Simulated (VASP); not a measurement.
Data:

```yaml
crystal:
  lattice:
    - [3.93078, 0.00000, 0.00000]
    - [-1.96539, 3.40415, 0.00000]
    - [0.00000, 0.00000, 6.11195]
  atoms:
    - { symbol: La, position: [0.66591, 0.33555, 0.75713] }
    - { symbol: La, position: [0.32441, 0.65622, 0.24645] }
    - { symbol: O, position: [0.67295, 0.33600, 0.35145] }
    - { symbol: O, position: [0.33634, 0.67315, 0.64660] }
    - { symbol: O, position: [0.00038, 0.99908, 0.99837] }
```

The numbers are results of PBE GGA, VASP's PBE PAW potentials (set 64) (plane waves; VASP 6.6.1), not measurements. Numerical set-up: 400 eV cut-off, 6×6×4 Γ-centred mesh, Fermi-Dirac smearing of 0.020 eV, potentials La O.

At this cut-off the stress carries a Pulay error, which pulls relaxed volumes low.

Give the force on each atom (eV/Å).

| atom | Fx | Fy | Fz |
|---|---|---|---|
| La1 | 0.040 | 0.028 | -0.202 |
| La2 | 0.180 | 0.271 | 0.084 |
| O3 | -0.229 | -0.193 | 0.099 |
| O4 | -0.008 | -0.152 | 0.008 |
| O5 | 0.016 | 0.046 | 0.011 |

Give the stress tensor in GPa (positive for a compressed cell).

```
-1.72   0.34  -0.16
 0.34  -2.56  -0.31
-0.16  -0.31  -2.13
```
The pressure is its mean diagonal, -2.14 GPa.

The structure comes from a computed database's La2O3 entry; how it stands against other phases isn't given here. The cell was not relaxed at this level, atoms are displaced from their ideal sites.
